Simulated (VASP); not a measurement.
A 63-atom supercell of BN (zinc blende) holds N vacancy in charge state +1. It is relaxed twice, with the total moment held at 0 and at 2 μB. All values below come from HSE06 screened hybrid, VASP's PBE PAW potentials (set 64) (plane waves; VASP). Run with PREC = Normal, LREAL = Auto, ISYM = 0, NELECT = 250.0, EDIFF = 1E-5, 400 eV cut-off, 1×1×1 Γ-centred mesh, Gaussian smearing of 0.050 eV, potentials B N.

The cell is charged, with a uniform compensating background. The supercell is sampled at Γ alone, which is coarse: total energies, pressure and levels can be off, energies of defects by several tenths of an eV.

Problem. Which spin state lies lower, and by how much?

Solution. The state with 0 μB lies lower, by 3.79 eV.

The cell is a supercell with a defect, built from BN (zinc blende). The cell's shape and the atomic positions of each spin state come from PBE relaxations; the HSE06 energies are single points at these geometries.
